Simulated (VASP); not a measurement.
VASP runs on Sr2BBrN2 (space group R-3m) share one base input (PBEsol GGA, plane waves, VASP's PBE PAW potentials (set 64)) and change the settings named in each case.

File POSCAR:
```
Sr2BBrN2
1
    2.0746000000     1.1977710000     8.8958230000
   -2.0746000000     1.1977710000     8.8958230000
    0.0000000000    -2.3955420000     8.8958230000
Sr B Br N
2 1 1 2
Direct
  0.2478390000   0.2478390000   0.2478390000
  0.7521610000   0.7521610000   0.7521610000
  0.5000000000   0.5000000000   0.5000000000
  0.0000000000   0.0000000000   0.0000000000
  0.4494220000   0.4494220000   0.4494220000
  0.5505780000   0.5505780000   0.5505780000
```

### INCAR
```
ALGO = Normal
EDIFF = 1E-6
ENCUT = 400
GGA = PS
ISIF = 2
ISMEAR = 0
LASPH = .TRUE.
LCHARG = .FALSE.
LMAXMIX = 4
LREAL = .FALSE.
LWAVE = .FALSE.
NELM = 100
PREC = Accurate
SIGMA = 0.01
SYSTEM = Sr2BBrN2
```

**KPOINTS**
```
Regular mesh
0
G
 5 5 5
```

POTCAR, in this order: Sr_sv B Br N (PBE.64 set). Program: vasp_std.

| change | E(σ→0) (eV/atom) | pressure (GPa) | largest force (eV/Å) |
|---|---|---|---|
| base run | -6.3842 | -2.92 | 0.130 |
| GGA removed, POTCAR Sr_sv B Br N (LDA.64 set) | -6.7087 | (withheld) | (withheld) |
| GGA_COMPAT = .FALSE., LNONCOLLINEAR = .TRUE., LSORBIT = .TRUE., MAGMOM = 0.0 0.0 0.0 0.0 0.0 0.0 0.0 0.0 0.0 0.0 0.0 0.0 0.0 0.0 0.0 0.0 0.0 0.0, program vasp_ncl | -6.4176 | -2.92 | 0.130 |
| KPOINTS 4×4×4 Γ-centred mesh | -6.3835 | -2.92 | 0.130 |

### Question
Some entries are withheld; supply them.

### Answer

- GGA removed, POTCAR Sr_sv B Br N (LDA.64 set), pressure (GPa): -5.03
- GGA removed, POTCAR Sr_sv B Br N (LDA.64 set), largest force (eV/Å): 0.226

Energies of different potentials or functionals have different zeros.  At 400 eV the pressure can carry a Pulay error.

Left out are runs that ran out of time, are held back, or changed the cell or the kind of run, fixed moments of cells without a moment, rows past the twelfth, gaps on odd meshes, pressures of charged cells and columns that move by less than the noise.

The structure comes from a computed database's Sr2BBrN2 entry; how it stands against other phases isn't given here. The cell was not relaxed at this level, forces remain on its atoms.
